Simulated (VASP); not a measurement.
The input files of a VASP run:

POSCAR:
```
Al3Sc
1
    4.1000000000     0.0000000000     0.0000000000
    0.0000000000     4.1000000000     0.0000000000
    0.0000000000     0.0000000000     4.1000000000
Sc Al
1 3
Direct
  0.0000000000   0.0000000000   0.0000000000
  0.0000000000   0.5000000000   0.5000000000
  0.5000000000   0.0000000000   0.5000000000
  0.5000000000   0.5000000000   0.0000000000
```

### INCAR
```
SYSTEM = Al3Sc
PREC = Accurate
ENCUT = 400
EDIFF = 1E-6
NELM = 100
ALGO = Normal
LREAL = .FALSE.
LASPH = .TRUE.
ISMEAR = 1
SIGMA = 0.1
LMAXMIX = 4
LWAVE = .FALSE.
LCHARG = .FALSE.
ISIF = 2
METAGGA = R2SCAN
LEPSILON = .TRUE.
```

KPOINTS:
```
Automatic mesh
0
Gamma
6 6 6
0 0 0
```

POTCAR, in this order: Sc_sv Al (PBE.64 set). Program: vasp_std.

What VASP printed:

**standard output**
```
 POSCAR found type information on POSCAR ScAl
 POSCAR found :  2 types and       4 ions
 Reading from existing POTCAR
 Reading from existing POTCAR

 -----------------------------------------------------------------------------
|                                                                             |
|               ----> ADVICE to this user running VASP <----                  |
|                                                                             |
|     You enforced a specific xc type in the INCAR file but a different       |
|     type was found in the POTCAR file.                                      |
|     I HOPE YOU KNOW WHAT YOU ARE DOING!                                     |
|                                                                             |
 -----------------------------------------------------------------------------

 LDA part: xc-table for (None), standard interpolation
 POSCAR, INCAR and KPOINTS ok, starting setup
 WAVECAR not read
 entering main loop
       N       E                     dE             d eps       ncg     rms          rms(c)
DAV:   1     0.896331178906E+02    0.89633E+02   -0.73609E+03   560   0.109E+03
DAV:   2    -0.293915468002E+02   -0.11902E+03   -0.11736E+03   584   0.357E+02
DAV:   3    -0.370795823058E+02   -0.76880E+01   -0.73067E+01   868   0.698E+01
DAV:   4    -0.371997939094E+02   -0.12021E+00   -0.11977E+00   772   0.981E+00
DAV:   5    -0.372036113977E+02   -0.38175E-02   -0.38127E-02   838   0.182E+00    0.119E+01
DAV:   6    -0.334792406860E+02    0.37244E+01   -0.49915E+00   776   0.344E+01    0.450E+00
DAV:   7    -0.334875196455E+02   -0.82790E-02   -0.20252E-01   908   0.470E+00    0.191E+00
DAV:   8    -0.334905452017E+02   -0.30256E-02   -0.47274E-02   894   0.258E+00    0.513E-01
DAV:   9    -0.334897200982E+02    0.82510E-03   -0.12549E-02   924   0.130E+00    0.145E-01
DAV:  10    -0.334897375713E+02   -0.17473E-04   -0.35074E-04   668   0.213E-01    0.805E-02
DAV:  11    -0.334897295362E+02    0.80351E-05   -0.59039E-05   804   0.653E-02    0.210E-02
DAV:  12    -0.334897293933E+02    0.14281E-06   -0.28251E-05   778   0.652E-02    0.117E-02
DAV:  13    -0.334897278219E+02    0.15715E-05   -0.13297E-05   836   0.474E-02    0.226E-03
DAV:  14    -0.334897279290E+02   -0.10711E-06   -0.12650E-06   550   0.824E-03
   1 F= -.33489728E+02 E0= -.33489137E+02  d E =-.177355E-02

 -----------------------------------------------------------------------------
|                                                                             |
|     EEEEEEE  RRRRRR   RRRRRR   OOOOOOO  RRRRRR      ###     ###     ###     |
|     E        R     R  R     R  O     O  R     R     ###     ###     ###     |
|     E        R     R  R     R  O     O  R     R     ###     ###     ###     |
|     EEEEE    RRRRRR   RRRRRR   O     O  RRRRRR       #       #       #      |
|     E        R   R    R   R    O     O  R   R                               |
|     E        R    R   R    R   O     O  R    R      ###     ###     ###     |
|     EEEEEEE  R     R  R     R  OOOOOOO  R     R     ###     ###     ###     |
|                                                                             |
|     You have switched on METAGGA and linear-response routines. This         |
|     combination is currently not supported. If you have selected            |
|     LEPSILON=.TRUE., you can try using LCALCEPS=.TRUE. instead. In all      |
|     other cases, VASP will stop. SOOO sorry...                              |
|                                                                             |
|       ---->  I REFUSE TO CONTINUE WITH THIS SICK JOB ... BYE!!! <----       |
|                                                                             |
 -----------------------------------------------------------------------------
```

Problem. Read the log: what went wrong, and how is it fixed?

Solution. The cause: LEPSILON was set with a meta-GGA. VASP stops with an error: You have switched on METAGGA and linear-response routines. This combination is currently not supported. If you have selected LEPSILON=.TRUE., you can try using LCALCEPS=.TRUE. instead. In all other cases, VASP will stop. SOOO sorry... ----> I REFUSE TO CONTINUE WITH THIS SICK JOB ... BYE!!! <---- To mend it, drop LEPSILON: Al3Sc is a metal, so it has no finite static electronic dielectric constant to compute. For an insulator, use a GGA with LEPSILON, or finite fields (LCALCEPS) with the meta-GGA. The plain static run on this cell (PBE GGA, plane waves, VASP's PBE PAW potentials (set 64)) converges, and its OSZICAR ends with
```
   1 F= -.19281775E+02 E0= -.19281325E+02  d E =-.135036E-02
```

The compound is Al3Sc in the L1_2 structure. The cell was not relaxed at this level.
